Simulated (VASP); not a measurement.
# SbAsS (P1) in VASP: single point with r2SCAN

Aim: the single point of SbAsS with r2SCAN.

Program: VASP 6.6.1. These are calculated values, not measurements. Logs are shortened: lines on timing, memory, paths and dates and some standing lists are left out, and cuts for length are marked.

## 1. The structure

The typed cell holds 12 atoms: a = 7.434 Å, b = 8.915 Å, c = 3.688 Å, α = 91.50°, β = 91.26°, γ = 91.19°.

The cell was built by a generator and needn't be a form met in nature.

## 2. Single point, r2SCAN

POSCAR

```
SbAsS
1.0
    7.4328965800     -0.0774899100     -0.0816301400
   -0.0937221800      8.9136245000     -0.1170969600
   -0.0408150700     -0.0484086200      3.6878900800
Sb S As
4 4 4
Direct
    0.1348360000      0.1390050000      0.2973380000
    0.8585850000      0.8664040000      0.7215940000
    0.6476720000      0.3716150000      0.2235630000
    0.3521120000      0.6482850000      0.7795880000
    0.7897030000      0.0285170000      0.2664800000
    0.2024700000      0.9594440000      0.7526700000
    0.2983100000      0.4509920000      0.2221720000
    0.7086850000      0.5310910000      0.7456790000
    0.4685970000      0.8244830000      0.2540380000
    0.5150430000      0.1757510000      0.7489740000
    0.9740200000      0.6791220000      0.2489890000
    0.0091720000      0.3190850000      0.7235390000
```

INCAR.step1

```
PREC = Accurate
ENCUT = 520
ISMEAR = 1
SIGMA = 0.174
LREAL = F
LASPH = T
NELM = 100
NBANDS = 44
GGA = PE
ALGO = Normal
EDIFF = 1E-4
LWAVE = T
LCHARG = F
```

INCAR.step2

```
PREC = Accurate
ENCUT = 520
EDIFF = 1E-6
ISMEAR = 1
SIGMA = 0.174
LREAL = F
LASPH = T
NELM = 100
ALGO = Normal
ISIF = 2
LWAVE = F
LCHARG = F
METAGGA = R2SCAN
LMIXTAU = T
NBANDS = 44
ISTART = 1
```

KPOINTS

```
Automatic mesh
0
Gamma
  3 2 5
```

Potentials or basis: VASP PAW PBE potentials, release 64 (Sb, S, As).

Started as:

```
> cat potpaw_PBE.64/Sb/POTCAR potpaw_PBE.64/S/POTCAR potpaw_PBE.64/As/POTCAR > POTCAR
> cp INCAR.step1 INCAR
> mpirun -np 1 vasp_std > vasp.out
> cp INCAR.step2 INCAR
> mpirun -np 1 vasp_std > vasp.out
```

OUTCAR:

```text
PREC = Accurate
   ENCUT = 520
   EDIFF = 1E-6
   ISMEAR = 1
   LREAL = F
   LASPH = T
   NELM = 100
   ISIF = 2
   METAGGA = R2SCAN
   ISTART = 1

 ion  position               nearest neighbor table
   1  0.135  0.139  0.297-   6 2.40  12 2.43   6 2.60   5 2.73  12 2.84   7 3.03  10 3.26   2 3.56
                             2 3.74
   2  0.859  0.866  0.722-   5 2.30   5 2.51  11 2.56   6 2.67  11 2.73   8 3.17   9 3.35   1 3.56
                             1 3.74
   3  0.648  0.372  0.224-   8 2.34   8 2.39  10 2.60   7 2.71  10 2.82   5 3.26  12 3.27  12 3.33
                             4 3.72
   4  0.352  0.648  0.780-   9 2.45   7 2.46   9 2.67   7 2.69   8 2.87   6 3.01  11 3.35   3 3.72

   5  0.790  0.029  0.266-   2 2.30   2 2.51   1 2.73   3 3.26
   6  0.202  0.959  0.753-   1 2.40   1 2.60   2 2.67   4 3.01
   7  0.298  0.451  0.222-   4 2.46   4 2.69   3 2.71   1 3.03
   8  0.709  0.531  0.746-   3 2.34   3 2.39   4 2.87   2 3.17
   9  0.469  0.824  0.254-   4 2.45   4 2.67   2 3.35
  10  0.515  0.176  0.749-   3 2.60   3 2.82   1 3.26
  11  0.974  0.679  0.249-   2 2.56   2 2.73   4 3.35
  12  0.009  0.319  0.724-   1 2.43   1 2.84   3 3.27   3 3.33

  LATTYP: Found a triclinic cell.
 ALAT       =     8.2258027113
 B/A-ratio  =     1.4254745113
 C/A-ratio  =     0.4483980155
 COS(alpha) =     0.0059849599
 COS(beta)  =     0.4286004044
 COS(gamma) =     0.5898957158

  Lattice vectors:

 A1 = (  -7.3920815100,   0.1258985300,  -3.6062599400)
 A2 = (  -7.5266187600,   8.9911144100,  -0.0354668200)
 A3 = (   0.0408150700,   0.0484086200,  -3.6878900800)

Analysis of symmetry for initial positions (statically):
=====================================================================
 Subroutine PRICEL returns:
 Original cell was already a primitive cell.

 Routine SETGRP: Setting up the symmetry group for a
 triclinic supercell.

 Subroutine GETGRP returns: Found  1 space group operations
 (whereof  1 operations were pure point group operations)
 out of a pool of  2 trial point group operations.

The static configuration has the point symmetry C_1 .

Analysis of symmetry for dynamics (positions and initial velocities):
=====================================================================
 Subroutine PRICEL returns:
 Original cell was already a primitive cell.

 Routine SETGRP: Setting up the symmetry group for a
 triclinic supercell.

 Subroutine GETGRP returns: Found  1 space group operations
 (whereof  1 operations were pure point group operations)
 out of a pool of  2 trial point group operations.

The dynamic configuration has the point symmetry C_1 .

 Subroutine INISYM returns: Found  1 space group operations
 (whereof  1 operations are pure point group operations),
 and found     1 'primitive' translations

----------------------------------------------------------------------------------------

                                     Primitive cell

  volume of cell :     244.2383

  direct lattice vectors                    reciprocal lattice vectors
     7.432896580 -0.077489910 -0.081630140     0.134568573  0.001434732  0.001508147
    -0.093722180  8.913624500 -0.117096960     0.001186243  0.112219805  0.001486168
    -0.040815070 -0.048408620  3.687890080     0.003016293  0.003594932  0.271238327

  length of vectors
     7.433748700  8.914886274  3.688433612     0.134584672  0.112235914  0.271278919

  position of ions in fractional coordinates (direct lattice)
     0.134836000  0.139005000  0.297338000
     0.858585000  0.866404000  0.721594000
     0.647672000  0.371615000  0.223563000
     0.352112000  0.648285000  0.779588000
     0.789703000  0.028517000  0.266480000
     0.202470000  0.959444000  0.752670000
     0.298310000  0.450992000  0.222172000
     0.708685000  0.531091000  0.745679000
     0.468597000  0.824483000  0.254038000
     0.515043000  0.175751000  0.748974000
     0.974020000  0.679122000  0.248989000
     0.009172000  0.319085000  0.723539000

  ion indices of the primitive-cell ions
   primitive index   ion index
                 1           1
                 2           2
                 3           3
                 4           4
                 5           5
                 6           6
                 7           7
                 8           8
                 9           9
                10          10
                11          11
                12          12

----------------------------------------------------------------------------------------

 KPOINTS: Automatic mesh

Automatic generation of k-mesh.
 Grid dimensions read from file:
 generate k-points for:    3    2    5

 Generating k-lattice:

  Cartesian coordinates                     Fractional coordinates (reciprocal lattice)
     0.044856191  0.000478244  0.000502716     0.333333333 -0.000000000 -0.000000000
     0.000593121  0.056109902  0.000743084    -0.000000000  0.500000000 -0.000000000
     0.000603259  0.000718986  0.054247665     0.000000000  0.000000000  0.200000000

  Length of vectors
     0.044861557  0.056117957  0.054255784

  Shift w.r.t. Gamma in fractional coordinates (k-lattice)
     0.000000000  0.000000000  0.000000000

 Subroutine IBZKPT returns following result:
 ===========================================

 Found     16 irreducible k-points:

 Following reciprocal coordinates:
            Coordinates               Weight
  0.000000  0.000000  0.000000      1.000000
  0.333333  0.000000  0.000000      2.000000
 -0.000000  0.500000  0.000000      1.000000
  0.333333  0.500000 -0.000000      2.000000
 -0.000000  0.000000  0.200000      2.000000
  0.333333  0.000000  0.200000      2.000000
[... 8 lines left out ...]
  0.333333  0.500000  0.400000      2.000000
 -0.333333  0.500000  0.400000      2.000000
   k-points           NKPTS =     16   k-points in BZ     NKDIM =     16   number of bands    NBANDS=     44
   number of dos      NEDOS =    301   number of ions     NIONS =     12
   total plane-waves  NPLWV = 109760
   dimension x,y,z NGX =    56 NGY =   70 NGZ =   28
   dimension x,y,z NGXF=   112 NGYF=  140 NGZF=   56
   ions per type =               4   4   4
   NGX,Y,Z   is equivalent  to a cutoff of  12.52, 13.05, 12.62 a.u.
   NGXF,Y,Z  is equivalent  to a cutoff of  25.05, 26.11, 25.24 a.u.
 SYSTEM =  unknown system
   PREC   = accura    normal or accurate (medium, high low for compatibility)
   ISTART =      1    job   : 0-new  1-cont  2-samecut
   ICHARG =      0    charge: 1-file 2-atom 10-const
   ISPIN  =      1    spin polarized calculation?
   LNONCOLLINEAR =      F non collinear calculations
   LSORBIT =      F    spin-orbit coupling
   LASPH  =      T    aspherical Exc in radial PAW
   ENCUT  =  520.0 eV  38.22 Ry    6.18 a.u.  13.82 16.58  6.86*2*pi/ulx,y,z
   NELM   =    100;   NELMIN=  2; NELMDL=  0     # of ELM steps
   EDIFF  = 0.1E-05   stopping-criterion for ELM
   LREAL  =      F    real-space projection
   EDIFFG = 0.1E-04   stopping-criterion for IOM
   NSW    =      0    number of steps for IOM
   IBRION =     -1    ionic relax: 0-MD 1-quasi-New 2-CG
   NFREE  =      0    steps in history (QN), initial steepest desc. (CG)
   ISIF   =      2    stress and relaxation
   ISYM   =      2    0-nonsym 1-usesym 2-fastsym
   POTIM  = 0.5000    time-step for ionic-motion
   TEBEG  =    0.0;   TEEND  =   0.0 temperature during run
   PSTRESS=    0.0 pullay stress
   NELECT =      64.0000    total number of electrons
   NUPDOWN=      -1.0000    fix difference up-down
   EMIN   =  10.00;   EMAX   =-10.00  energy-range for DOS
   EFERMI =   0.00;   METHOD = LEGACY
   ISMEAR =     1;   SIGMA  =   0.17  broadening in eV -4-tet -1-fermi 0-gaus
   EFERMI_NEDOS =   21; number of points for ismear=-14 and -15
   IALGO  =     38    algorithm
   IMIX   =      4    mixing-type and parameters
     AMIX     =   0.40;   BMIX     =  1.00
     AMIX_MAG =   1.60;   BMIX_MAG =  1.00
  volume/ion in A,a.u.               =      20.35       137.35
  Fermi-wavevector in a.u.,A,eV,Ry     =   1.047603  1.979683 14.932025  1.097473
  Thomas-Fermi vector in A             =   2.182490
   LORBIT       =      0    0 simple, 1 ext, 2 COOP (PROOUT), +10 PAW based schemes
   METAGGA = R2SCAN    functional components
   LHFCALC =     F    Hartree Fock is set to
   AEXX    =    0.0000 exact exchange contribution
   IVDW    =     0    specifies the selected vdW correction
   LEPSILON=     F    determine dielectric tensor
   LRPA    =     F    only Hartree local field effects (RPA)
 non-spin polarized calculation
 Methfessel and Paxton  Order N= 1 SIGMA  =   0.17
  energy-cutoff  :      520.00
  volume of cell :      244.24
 maximum number of plane-waves:      6594
   NGX = 27   NGY = 33   NGZ = 13

 number of electron      63.9999995 magnetization

 Free energy of the ion-electron system (eV)
  ---------------------------------------------------
  ext. energy  EPLUGINS =         0.00000000
  ---------------------------------------------------
  free energy    TOTEN  =      -185.62380346 eV

  energy without entropy =     -185.61002727  energy(sigma->0) =     -185.61921140

 E-fermi :   7.5750     XC(G=0): -10.9770

 val. band max:        7.5740235676   @ k =  -0.0000   0.5000   0.0000
 cond. band min:       7.5754616590   @ k =  -0.0000   0.5000   0.2000
 fundamental gap:      0.0014380914
 Fermi energy:         7.5749944936

 k-point     1 :       0.0000    0.0000    0.0000
  band No.  band energies     occupation
      1      -9.2915      2.00000
      2      -8.6568      2.00000
      3      -7.6818      2.00000
      4      -7.1391      2.00000
      5      -6.0283      2.00000
      6      -5.1136      2.00000
[... 36 lines left out ...]
     43      11.4119      0.00000
     44      11.4733      0.00000
[... 664 lines left out ...]
      4      -6.7283      2.00000
      5      -4.3789      2.00000
      6      -4.1595      2.00000
[... 36 lines left out ...]
     43      12.4555      0.00000
     44      12.5559      0.00000

------------------------ aborting loop because EDIFF is reached ----------------------------------------

  FORCE on cell =-STRESS in cart. coord.  units (eV):
  Direction    XX          YY          ZZ          XY          YZ          ZX
  --------------------------------------------------------------------------------------
  -------------------------------------------------------------------------------------
  Total        6.2790864     37.3263049     24.8965727     -0.5833363      2.8290559     -1.4921456
  in kB       41.1901414    244.8566042    163.3188783     -3.8266243     18.5583071     -9.7883169
  external PRESSURE =     149.7885413 kB  Pullay stress =       0.0000000 kB

 VOLUME and BASIS-vectors are now :
 -----------------------------------------------------------------------------
  energy-cutoff  :      520.00
  volume of cell :      244.24
      direct lattice vectors                 reciprocal lattice vectors
     7.432896580 -0.077489910 -0.081630140     0.134568573  0.001434732  0.001508147
    -0.093722180  8.913624500 -0.117096960     0.001186243  0.112219805  0.001486168
    -0.040815070 -0.048408620  3.687890080     0.003016293  0.003594932  0.271238327

 POSITION                                       TOTAL-FORCE (eV/Angst)
 -----------------------------------------------------------------------------------
      0.97706      1.21420      1.06927         0.713732      0.723348     -1.799603
      6.27112      7.62134      2.48962         0.501285     -2.293154      1.450020
      4.77013      3.25143      0.72809        -0.775013     -2.739768      0.744690
      2.52463      5.71355      2.77038        -0.766635     -0.362482     -1.365462
      5.85623      0.18010      0.91495        -0.641065      3.028222     -1.042711
      1.38430      8.50000      2.64689        -0.178947     -1.533227      0.196695
      2.16597      3.98610      0.74219         0.407500     -1.049032      0.137032
      5.18737      4.64293      2.62994         0.388664      3.376720      0.006800
      3.39539      7.30052      0.80207         0.997865      1.539018      1.348246
      3.78122      1.49041      2.69951        -0.269799     -0.967051     -0.755324
      7.16598      5.96591      0.75921         0.599299     -1.287578     -0.570483
      0.00874      2.80847      2.63022        -0.976884      1.564984      1.650101
 -----------------------------------------------------------------------------------
    total drift:                               -0.000254     -0.000013     -0.000181

  FREE ENERGIE OF THE ION-ELECTRON SYSTEM (eV)
  ---------------------------------------------------
  free  energy   TOTEN  =      -185.6238034558 eV

  energy  without entropy=     -185.6100272746  energy(sigma->0) =     -185.61921140
```

Wall time 5 min (1 thread of Intel Xeon 6975P-C (Granite Rapids), shared host); peak memory 0.43 GiB.

Results:

```yaml
Free_energy: -185.6238 eV
Pressure: 15.0 GPa
Largest_force: 3.399 eV/Å
Band_gap_on_the_k_mesh: none (metal or under the smearing width)
```

Forces in eV/Å, atoms in the order of the input:
```
Sb   0.714  0.723 -1.800
Sb   0.501 -2.293  1.450
Sb  -0.775 -2.740  0.745
Sb  -0.767 -0.362 -1.365
S   -0.641  3.028 -1.043
S   -0.179 -1.533  0.197
S    0.407 -1.049  0.137
S    0.389  3.377  0.007
As   0.998  1.539  1.348
As  -0.270 -0.967 -0.755
As   0.599 -1.288 -0.570
As  -0.977  1.565  1.650
```

Caveat: the PAW data sets were made with another functional, which shifts forces and pressure a little.
